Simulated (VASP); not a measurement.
# Li10H in VASP: relaxation of the atoms with PBE

Aim: the relaxation of the atoms of Li10H with PBE.

All numbers are computed with VASP 6.6.1; they aren't measurements. Logs are shortened: lines on timing, memory, paths and dates and some standing lists are left out, and cuts for length are marked.

### 1 The cell of the first run

The cell holds a slab with vacuum, 22 atoms: a = 6.980 Å, b = 6.980 Å, c = 26.324 Å, α = 90.00°, β = 90.00°, γ = 90.00°.

### 2 Relaxation of the atoms, PBE

Contents of INCAR:

```
SYSTEM = Li10H
ALGO     = Normal         ! electronic algorithm
DIPOL    = 0.5 0.5 0.487
EDIFF    = 1E-7           ! SCF threshold, eV
EDIFFG   = -0.02          ! ionic threshold
ENCUT    = 520            ! plane-wave cutoff, eV
GGA      = PE             ! functional
IBRION   = 2              ! ionic algorithm
IDIPOL   = 3            
ISIF     = 2              ! what is computed and relaxed
ISMEAR   = -1             ! smearing method
KPAR     = 4            
LASPH    = .TRUE.         ! aspherical terms in the spheres
LCHARG   = .FALSE.        ! write CHGCAR
LDIPOL   = .TRUE.       
LREAL    = Auto         
LWAVE    = .FALSE.        ! write WAVECAR
NELM     = 60             ! most SCF steps
NSW      = 80             ! ionic steps
PREC     = Accurate       ! precision mode
SIGMA    = 0.1            ! smearing width, eV
```

Contents of KPOINTS:

```
k-points
0
G
  5 5 1
  0 0 0
```

Contents of POSCAR:

```
Li10H
1.0
    6.9800000000      0.0000000000      0.0000000000
    0.0000000000      6.9800000000      0.0000000000
    0.0000000000      0.0000000000     26.3244684296
Li H
20 2
Selective dynamics
Direct
    0.0000000000      0.0000000000      0.3418872455  F F F
    0.2500000000      0.2500000000      0.4081753836  F F F
    0.0000000000      0.0000000000      0.4696616992  T T T
    0.2500000000      0.2500000000      0.5311678011  T T T
    0.0000000000      0.0000000000      0.5977126745  T T T
    0.0000000000      0.5000000000      0.3418872455  F F F
    0.2500000000      0.7500000000      0.4081753836  F F F
    0.0000000000      0.5000000000      0.4696616992  T T T
    0.2500000000      0.7500000000      0.5311678011  T T T
    0.0000000000      0.5000000000      0.5977126745  T T T
    0.5000000000      0.0000000000      0.3418872455  F F F
    0.7500000000      0.2500000000      0.4081753836  F F F
    0.5000000000      0.0000000000      0.4696616992  T T T
    0.7500000000      0.2500000000      0.5311678011  T T T
    0.5000000000      0.0000000000      0.5977126745  T T T
    0.5000000000      0.5000000000      0.3418872455  F F F
    0.7500000000      0.7500000000      0.4081753836  F F F
    0.5000000000      0.5000000000      0.4696616992  T T T
    0.7500000000      0.7500000000      0.5311678011  T T T
    0.5000000000      0.5000000000      0.5977126745  T T T
    0.0000000000      0.0000000000      0.6581127545  T T T
    0.5000000000      0.5000000000      0.6581127545  T T T
```

Potentials or basis: VASP PAW PBE potentials, release 64 (Li_sv, H).

Started as:

```console
$ cat potpaw_PBE.64/Li_sv/POTCAR potpaw_PBE.64/H/POTCAR > POTCAR
$ mpirun -np 4 vasp_std > vasp.out
```

OUTCAR:

```text
SYSTEM = Li10H
   EDIFF = 1E-7
   EDIFFG = -0.02
   ENCUT = 520
   GGA = PE
   IBRION = 2
   ISIF = 2
   ISMEAR = -1
   LASPH = .TRUE.
   LREAL = Auto
   NELM = 60
   NSW = 80
   PREC = Accurate

 ion  position               nearest neighbor table
   1  0.000  0.000  0.342-
   2  0.250  0.250  0.408-
   3  0.000  0.000  0.470-
   4  0.250  0.250  0.531-
   5  0.000  0.000  0.598-  21 1.59
   6  0.000  0.500  0.342-
   7  0.250  0.750  0.408-
   8  0.000  0.500  0.470-
   9  0.250  0.750  0.531-
  10  0.000  0.500  0.598-
  11  0.500  0.000  0.342-
  12  0.750  0.250  0.408-
  13  0.500  0.000  0.470-
  14  0.750  0.250  0.531-
  15  0.500  0.000  0.598-
  16  0.500  0.500  0.342-
  17  0.750  0.750  0.408-
[... 12 lines left out ...]
 A1 = (   6.9800000000,   0.0000000000,   0.0000000000)
 A2 = (   0.0000000000,   6.9800000000,   0.0000000000)
 A3 = (   0.0000000000,   0.0000000000,  26.3244684296)

Analysis of symmetry for initial positions (statically):
=====================================================================
 Subroutine PRICEL returns following result:

  LATTYP: Found a simple tetragonal cell.
 ALAT       =     4.9356053327
 C/A-ratio  =     5.3335845667
[... 12 lines left out ...]
 Subroutine GETGRP returns: Found  8 space group operations
 (whereof  8 operations were pure point group operations)
 out of a pool of 16 trial point group operations.

The static configuration has the point symmetry C_4v.

Analysis of symmetry for dynamics (positions and initial velocities):
=====================================================================
 Subroutine PRICEL returns following result:

  LATTYP: Found a simple tetragonal cell.
 ALAT       =     4.9356053327
 C/A-ratio  =     5.3335845667
[... 12 lines left out ...]
 Subroutine GETGRP returns: Found  8 space group operations
 (whereof  8 operations were pure point group operations)
 out of a pool of 16 trial point group operations.

The dynamic configuration has the point symmetry C_4v.

Analysis of constrained symmetry for selective dynamics:
=====================================================================
 Subroutine PRICEL returns following result:

  LATTYP: Found a simple tetragonal cell.
 ALAT       =     4.9356053327
 C/A-ratio  =     5.3335845667
[... 136 lines left out ...]
  volume/ion in A,a.u.               =      58.30       393.41
  Fermi-wavevector in a.u.,A,eV,Ry     =   0.596369  1.126974  4.838997  0.355656
  Thomas-Fermi vector in A             =   1.646689
   LORBIT       =      0    0 simple, 1 ext, 2 COOP (PROOUT), +10 PAW based schemes
   GGA     = PE    functional components
   LHFCALC =     F    Hartree Fock is set to
   AEXX    =    0.0000 exact exchange contribution
   IVDW    =     0    specifies the selected vdW correction
   LEPSILON=     F    determine dielectric tensor
   LRPA    =     F    only Hartree local field effects (RPA)
 conjugate gradient relaxation of ions
 non-spin polarized calculation
  energy-cutoff  :      520.00
  volume of cell :     1282.54
 maximum number of plane-waves:     34602
 NGX is ok and might be reduce to    54
   NGX = 25   NGY = 25   NGZ = 97

--------------------------------------- Ionic step        1  -------------------------------------------

 number of electron      61.9999950 magnetization

 Free energy of the ion-electron system (eV)
  ---------------------------------------------------
  ext. energy  EPLUGINS =         0.00000000
  ---------------------------------------------------
  free energy    TOTEN  =       -40.24435154 eV

  energy without entropy =      -39.87795530  energy(sigma->0) =      -40.06115342

------------------------ aborting loop because EDIFF is reached ----------------------------------------

  FORCE on cell =-STRESS in cart. coord.  units (eV):
  Direction    XX          YY          ZZ          XY          YZ          ZX
  --------------------------------------------------------------------------------------
  -------------------------------------------------------------------------------------
  Total       -3.2771567     -3.2771567      2.4705439      0.0000000     -0.0000000      0.0000000
  in kB       -4.0939009     -4.0939009      3.0862614      0.0000000     -0.0000000      0.0000000
  external PRESSURE =      -1.7005135 kB  Pullay stress =       0.0000000 kB
[... 149 lines left out ...]
  FREE ENERGIE OF THE ION-ELECTRON SYSTEM (eV)
  ---------------------------------------------------
  free  energy   TOTEN  =       -40.3739788398 eV

  energy  without entropy=      -40.0049729012  energy(sigma->0) =      -40.18947587

[... ionic steps 4 to 33 ...]

--------------------------------------- Ionic step       34  -------------------------------------------

 number of electron      61.9999949 magnetization

------------------------ aborting loop because EDIFF is reached ----------------------------------------
[... 107 lines left out ...]
--------------------------------------- Ionic step       36  -------------------------------------------

 number of electron      61.9999949 magnetization

 dipolmoment           0.000000      0.000000      0.319392 electrons x Angstroem

 Free energy of the ion-electron system (eV)
  ---------------------------------------------------
  ext. energy  EPLUGINS =         0.00000000
  ---------------------------------------------------
  free energy    TOTEN  =       -40.75621821 eV

  energy without entropy =      -40.41721378  energy(sigma->0) =      -40.58671599

 E-fermi :  -2.1918     XC(G=0):  -3.0445

 val. band max:       -2.1934939446   @ k =   0.4000   0.2000   0.0000
 cond. band min:      -2.1864971867   @ k =   0.0000   0.0000   0.0000
 fundamental gap:      0.0069967579
 Fermi energy:        -2.1917725973

 k-point     1 :       0.0000    0.0000    0.0000
  band No.  band energies     occupation
      1     -50.5391      2.00000
      2     -50.5390      2.00000
      3     -49.5446      2.00000
      4     -49.5445      2.00000
      5     -49.4887      2.00000
      6     -49.4887      2.00000
[... 265 lines left out ...]
     42       0.4273      0.00000
     43       0.5277      0.00000

------------------------ aborting loop because EDIFF is reached ----------------------------------------

 vacuum level on the upper side and lower side of the slab       (xc-potential included)         0.499        -0.658

  FORCE on cell =-STRESS in cart. coord.  units (eV):
  Direction    XX          YY          ZZ          XY          YZ          ZX
  --------------------------------------------------------------------------------------
  -------------------------------------------------------------------------------------
  Total       -5.9103324     -5.9103324      0.0165352      0.0000000      0.0000000      0.0000000
  in kB       -7.3833258     -7.3833258      0.0206562      0.0000000      0.0000000      0.0000000
  external PRESSURE =      -4.9153318 kB  Pullay stress =       0.0000000 kB
[... 37 lines left out ...]
  FREE ENERGIE OF THE ION-ELECTRON SYSTEM (eV)
  ---------------------------------------------------
  free  energy   TOTEN  =       -40.7562182081 eV

  energy  without entropy=      -40.4172137785  energy(sigma->0) =      -40.58671599

 reached required accuracy - stopping structural energy minimisation

 vacuum level on the upper side and lower side of the slab         2.014         0.832
```

OSZICAR:

```text
N       E                     dE             d eps       ncg     rms          rms(c)
DAV:   1     0.298475918696E+03    0.29848E+03   -0.30659E+04   636   0.116E+03
DAV:   2     0.461954861871E+02   -0.25228E+03   -0.23886E+03   632   0.299E+02
DAV:   3    -0.133920296618E+02   -0.59588E+02   -0.58667E+02   970   0.882E+01
[... 652 lines left out ...]
DAV:  10    -0.407555388258E+02   -0.54907E-05   -0.80874E-07   540   0.170E-03    0.406E-04
DAV:  11    -0.407555420227E+02   -0.31969E-05   -0.39970E-07   497   0.105E-03    0.241E-04
DAV:  12    -0.407555432507E+02   -0.12280E-05   -0.12369E-07   533   0.628E-04    0.171E-04
DAV:  13    -0.407555441544E+02   -0.90372E-06   -0.82207E-08   471   0.510E-04    0.995E-05
DAV:  14    -0.407555443834E+02   -0.22896E-06   -0.17036E-08   364   0.318E-04    0.702E-05
DAV:  15    -0.407555445880E+02   -0.20460E-06   -0.34564E-
```

CONTCAR:

```text
Li10H
   1.00000000000000
     6.9800000000000004    0.0000000000000000    0.0000000000000000
     0.0000000000000000    6.9800000000000004    0.0000000000000000
     0.0000000000000000    0.0000000000000000   26.3244684295999996
  Li              H
    20     2
Selective dynamics
Direct
     0.0000000000000000    0.0000000000000000    0.3418872454999971   F   F   F
     0.2500000000000000    0.2500000000000000    0.4081753836000033   F   F   F
     1.0000000000000000    0.0000000000000000    0.4707766057397221   T   T   T
     0.2500000000000000    0.2500000000000000    0.5355291711446111   T   T   T
     0.0000000000000000    0.0000000000000000    0.5980922804018055   T   T   T
     0.0000000000000000    0.5000000000000000    0.3418872454999971   F   F   F
     0.2500000000000000    0.7500000000000000    0.4081753836000033   F   F   F
     0.0000000000000000    0.5000000000000000    0.4761248988839639   T   T   T
     0.2500000000000000    0.7500000000000000    0.5355291711446111   T   T   T
     0.0000000000000000    0.5000000000000000    0.6322137740493431   T   T   T
     0.5000000000000000    0.0000000000000000    0.3418872454999971   F   F   F
     0.7500000000000000    0.2500000000000000    0.4081753836000033   F   F   F
     0.5000000000000000    0.0000000000000000    0.4761248988839639   T   T   T
     0.7500000000000000    0.2500000000000000    0.5355291711446111   T   T   T
     0.5000000000000000    0.0000000000000000    0.6322137740493431   T   T   T
     0.5000000000000000    0.5000000000000000    0.3418872454999971   F   F   F
     0.7500000000000000    0.7500000000000000    0.4081753836000033   F   F   F
[... 26 lines left out ...]
  0.00000000E+00  0.00000000E+00  0.00000000E+00
  0.00000000E+00  0.00000000E+00  0.00000000E+00
```

Wall time 84 min (4 MPI ranks of AMD EPYC 9R45 (Zen 5), shared host); peak memory 1.3 GiB.

What came out:

| Quantity | Value |
| --- | --- |
| Free energy | -40.7562 eV |
| Energy gained by relaxing | 23.3 meV/atom |
| Ionic steps | 36 |
| Band gap on the k mesh | zero (bands 31 and 32 overlap by 0.28 eV) |

The path:
```tsv
step	energy change (eV)	largest force on free atoms (eV/Å)	pressure (GPa)
1	0.0000	0.5332	-0.17
2	-0.0565	0.5145	-0.20
3	-0.1296	0.4657	-0.28
4	-0.1915	0.4264	-0.29
5	-0.3336	0.2976	-0.31
6	-0.4166	0.2183	-0.33
7	-0.4224	0.1676	-0.33
8	-0.4503	0.1346	-0.36
9	-0.4624	0.2516	-0.40
10	-0.4655	0.1719	-0.39
11	-0.4807	0.0762	-0.38
12	-0.4807	0.0744	-0.38
13	-0.4851	0.0433	-0.39
14	-0.4866	0.0789	-0.40
15	-0.4853	0.1491	-0.41
16	-0.4868	0.0997	-0.40
17	-0.4899	0.0510	-0.40
18	-0.4907	0.0875	-0.40
19	-0.4942	0.0613	-0.41
20	-0.4970	0.0392	-0.41
21	-0.4989	0.0763	-0.43
22	-0.5010	0.0560	-0.43
23	-0.5015	0.0561	-0.43
24	-0.5007	0.0864	-0.43
25	-0.5016	0.0562	-0.43
26	-0.5035	0.0561	-0.44
27	-0.5057	0.0599	-0.46
28	-0.5069	0.0385	-0.46
29	-0.5080	0.0366	-0.47
30	-0.5089	0.0354	-0.47
31	-0.5107	0.0280	-0.48
32	-0.5106	0.0429	-0.50
33	-0.5112	0.0266	-0.49
34	-0.5115	0.0288	-0.49
35	-0.5116	0.0204	-0.49
36	-0.5119	0.0161	-0.49
```

Final structure:
```
Li H
1.0
     6.98000    0.00000    0.00000
     0.00000    6.98000    0.00000
     0.00000    0.00000   26.32447
Li H
20 2
Direct
  0.00000 0.00000 0.34189
  0.25000 0.25000 0.40818
  0.00000 0.00000 0.47078
  0.25000 0.25000 0.53553
  0.00000 0.00000 0.59809
  0.00000 0.50000 0.34189
  0.25000 0.75000 0.40818
  0.00000 0.50000 0.47612
  0.25000 0.75000 0.53553
  0.00000 0.50000 0.63221
  0.50000 0.00000 0.34189
  0.75000 0.25000 0.40818
  0.50000 0.00000 0.47612
  0.75000 0.25000 0.53553
  0.50000 0.00000 0.63221
  0.50000 0.50000 0.34189
  0.75000 0.75000 0.40818
  0.50000 0.50000 0.47078
  0.75000 0.75000 0.53553
  0.50000 0.50000 0.59809
  0.00000 0.00000 0.66189
  0.50000 0.50000 0.66189
```

Caveat: the cutoff is under 1.25 times the usual one of these potentials, so pressure, stress and relaxed cells hold a basis-set (Pulay) error.
